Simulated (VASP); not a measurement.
Computed with PBE GGA, VASP's PBE PAW potentials (set 64) (plane waves; VASP).

VASP ran on this input.

**INCAR**
```
LREAL = .False.   # projection in real space or not
LCHARG = .False.
LASPH = .True.
SYSTEM = Pb
NELM = 100   # most electronic steps
LWAVE = .False.
IBRION = 2   # conjugate gradients
EDIFFG = -0.02   # ionic stop
ISIF = 3
GGA = PE   # PBE
ISMEAR = 1   # Methfessel-Paxton
SIGMA = 0.1   # width (eV)
LMAXMIX = 4   # l cut-off of mixed one-centre charges
EDIFF = 1E-6   # SCF stop (eV)
ALGO = Normal
NSW = 40   # most ionic steps
PSTRESS = 450
PREC = Accurate
ENCUT = 500
```

### POSCAR
```
Pb
1
    0.0000000000     2.2539123305     2.2539123305
    2.2539123305     0.0000000000     2.2539123305
    2.2539123305     2.2539123305     0.0000000000
Pb
1
Direct
  0.0000000000   0.0000000000   0.0000000000
```

**KPOINTS**
```
Automatic mesh
0
Gamma
14 14 14
0 0 0
```

POTCAR, in this order: Pb_d (PBE.64 set). Program: vasp_std.

The run wrote:

File OUTCAR:
```
 ion  position               nearest neighbor table
   1  0.000  0.000  0.000-
  LATTYP: Found a face centered cubic cell.
 ALAT       =     4.5078246610
 Subroutine PRICEL returns:
 Original cell was already a primitive cell.
 Subroutine GETGRP returns: Found 48 space group operations
The static configuration has the point symmetry O_h .
The dynamic configuration has the point symmetry O_h .
 Subroutine INISYM returns: Found 48 space group operations
 Subroutine IBZKPT returns following result:
 Found    104 irreducible k-points:

 Following reciprocal coordinates:
            Coordinates               Weight
  0.000000  0.000000  0.000000      1.000000
  0.071429  0.000000  0.000000      8.000000
  0.142857  0.000000  0.000000      8.000000
  0.214286  0.000000  0.000000      8.000000
  0.285714  0.000000  0.000000      8.000000
  0.357143  0.000000  0.000000      8.000000
  0.428571  0.000000  0.000000      8.000000
  0.500000  0.000000  0.000000      4.000000
  0.071429  0.071429  0.000000      6.000000
  0.142857  0.071429  0.000000     24.000000
...
```

### OSZICAR
```
       N       E                     dE             d eps       ncg     rms          rms(c)
DAV:   1     0.101581561014E+03    0.10158E+03   -0.74270E+03  2316   0.159E+03
DAV:   2     0.114272908594E+01   -0.10044E+03   -0.98332E+02  2378   0.334E+02
DAV:   3    -0.289214495228E+01   -0.40349E+01   -0.39797E+01  2670   0.790E+01
DAV:   4    -0.297527192682E+01   -0.83127E-01   -0.83106E-01  2793   0.115E+01
DAV:   5    -0.297858962604E+01   -0.33177E-02   -0.33176E-02  2916   0.216E+00    0.937E-01
DAV:   6    -0.295672919890E+01    0.21860E-01   -0.21765E-02  2783   0.334E+00    0.456E-01
DAV:   7    -0.294894141928E+01    0.77878E-02   -0.10555E-02  3036   0.218E+00    0.943E-02
DAV:   8    -0.294839856249E+01    0.54286E-03   -0.59732E-04  2922   0.482E-01    0.105E-02
DAV:   9    -0.294838699320E+01    0.11569E-04   -0.14885E-05  2864   0.838E-02    0.654E-03
DAV:  10    -0.294838238956E+01    0.46036E-05   -0.92992E-07  1531   0.188E-02    0.299E-04
DAV:  11    -0.294838246593E+01   -0.76371E-07   -0.19236E-07  1411   0.871E-03
   1 F= 0.34835724E+01 E0= 0.34836869E+01  d E =0.348357E+01
       N       E                     dE             d eps       ncg     rms          rms(c)
DAV:   1    -0.202968925646E+02   -0.17349E+02   -0.39700E+02  2627   0.359E+02    0.259E+01
DAV:   2    -0.174117798013E+01    0.18556E+02   -0.37345E+01  2633   0.211E+02    0.756E+00
DAV:   3    -0.109828740712E+00    0.16313E+01   -0.54955E+00  3026   0.714E+01    0.105E+00
DAV:   4    -0.144047383747E+00   -0.34219E-01   -0.32498E-01  3424   0.928E+00    0.402E-01
DAV:   5    -0.165434630032E+00   -0.21387E-01   -0.51297E-02  2553   0.284E+00    0.169E-01
DAV:   6    -0.164707483905E+00    0.72715E-03   -0.33799E-03  3041   0.169E+00    0.561E-02
DAV:   7    -0.164705882217E+00    0.16017E-05   -0.66903E-04  2623   0.484E-01    0.682E-03
DAV:   8    -0.164709214635E+00   -0.33324E-05   -0.13546E-05  2698   0.488E-02    0.335E-03
DAV:   9    -0.164709825139E+00   -0.61050E-06   -0.27314E-06  2045   0.486E-02
   2 F= 0.44580951E+01 E0= 0.44582591E+01  d E =0.974523E+00
       N       E                     dE             d eps       ncg     rms          rms(c)
DAV:   1    -0.119164006672E+02   -0.11752E+02   -0.37009E+02  2645   0.621E+02    0.163E+01
DAV:   2    -0.413665841535E+01    0.77797E+01   -0.22337E+01  2717   0.999E+01    0.622E+00
DAV:   3    -0.260476960067E+01    0.15319E+01   -0.63345E+00  3045   0.544E+01    0.789E-01
DAV:   4    -0.259425071684E+01    0.10519E-01   -0.17211E-01  3033   0.653E+00    0.305E-01
DAV:   5    -0.259655375202E+01   -0.23030E-02   -0.42454E-02  2579   0.299E+00    0.171E-01
DAV:   6    -0.259007744552E+01    0.64763E-02   -0.73972E-03  2466   0.101E+00    0.374E-02
DAV:   7    -0.258998640274E+01    0.91043E-04   -0.44317E-04  2607   0.334E-01    0.472E-03
DAV:   8    -0.258997732557E+01    0.90772E-05   -0.12622E-05  2554   0.440E-02    0.228E-03
DAV:   9    -0.258997612014E+01    0.12054E-05   -0.73421E-07  1600   0.166E-02    0.394E-04
DAV:  10    -0.258997626840E+01   -0.14826E-06   -0.95723E-08  1237   0.501E-03
   3 F= 0.33967145E+01 E0= 0.33967671E+01  d E =-.868578E-01
       N       E                     dE             d eps       ncg     rms          rms(c)
DAV:   1    -0.256172598067E+01    0.28250E-01   -0.15952E-01  2705   0.994E+00    0.396E-01
DAV:   2    -0.255689859719E+01    0.48274E-02   -0.90967E-03  2651   0.245E+00    0.140E-01
DAV:   3    -0.255619746956E+01    0.70113E-03   -0.26120E-03  3117   0.126E+00    0.104E-02
DAV:   4    -0.255620180653E+01   -0.43370E-05   -0.39713E-05  2452   0.752E-02    0.603E-03
DAV:   5    -0.255620867388E+01   -0.68674E-05   -0.13178E-05  2389   0.339E-02    0.299E-03
DAV:   6    -0.255620931095E+01   -0.63707E-06   -0.66747E-07  1792   0.120E-02
   4 F= 0.33959336E+01 E0= 0.33959948E+01  d E =-.876388E-01
       N       E                     dE             d eps       ncg     rms          rms(c)
DAV:   1    -0.254640421401E+01    0.98045E-02   -0.14417E-02  2711   0.301E+00    0.119E-01
DAV:   2    -0.254596775547E+01    0.43646E-03   -0.81914E-04  2642   0.732E-01    0.422E-02
DAV:   3    -0.254590469546E+01    0.63060E-04   -0.23696E-04  3111   0.378E-01    0.313E-03
DAV:   4    -0.254590589714E+01   -0.12017E-05   -0.36263E-06  2452   0.229E-02    0.181E-03
DAV:   5    -0.254590748790E+01   -0.15908E-05   -0.11940E-06  2347   0.104E-02    0.911E-04
DAV:   6    -0.254590765093E+01   -0.16303E-06   -0.60303E-08  1174   0.377E-03
   5 F= 0.33958895E+01 E0= 0.33959539E+01  d E =-.876829E-01
```

### OUTCAR
```
------------------------ aborting loop because EDIFF is reached ----------------------------------------
  FORCE on cell =-STRESS in cart. coord.  units (eV):
  Direction    XX          YY          ZZ          XY          YZ          ZX
  --------------------------------------------------------------------------------------
  Total        5.9421306      5.9421306      5.9421306      0.0000000      0.0000000     -0.0000000
  in kB      450.0252551    450.0252551    450.0252551      0.0000000      0.0000000     -0.0000000
  external PRESSURE =       0.0252551 kB  Pullay stress =     450.0000000 kB
  volume of cell :       21.16
      direct lattice vectors                 reciprocal lattice vectors
    -0.000000000  2.195138692  2.195138692    -0.227776041  0.227776041  0.227776041
     2.195138692  0.000000000  2.195138692     0.227776041 -0.227776041  0.227776041
     2.195138692  2.195138692  0.000000000     0.227776041  0.227776041 -0.227776041
 POSITION                                       TOTAL-FORCE (eV/Angst)
 -----------------------------------------------------------------------------------
      0.00000      0.00000      0.00000         0.000000      0.000000     -0.000000
 -----------------------------------------------------------------------------------
    total drift:                                0.000000     -0.000000     -0.000000
  FREE ENERGIE OF THE ION-ELECTRON SYSTEM (eV)
  ---------------------------------------------------
  free  energy   TOTEN  =        -2.5459076509 eV

  energy  without entropy=       -2.5457144470  energy(sigma->0) =       -2.54584325
  enthalpy is  TOTEN    =         3.3958895055 eV   P V=        5.9417971564

 reached required accuracy - stopping structural energy minimisation
```
(Selected blocks of OUTCAR.)

File CONTCAR:
```
Pb
   1.00000000000000
    -0.0000000000000000    2.1951386922929230    2.1951386922929230
     2.1951386922929230    0.0000000000000000    2.1951386922929230
     2.1951386922929230    2.1951386922929230    0.0000000000000000
  Pb
     1
Direct
     0.0000000000000000    0.0000000000000000    0.0000000000000000
```

Energy and stress use the plane-wave basis of the starting cell.

The compound is Pb in the fcc structure. This run relaxes it under an external pressure of 45 GPa. Symmetry was kept, so distortions that lower it aren't found.
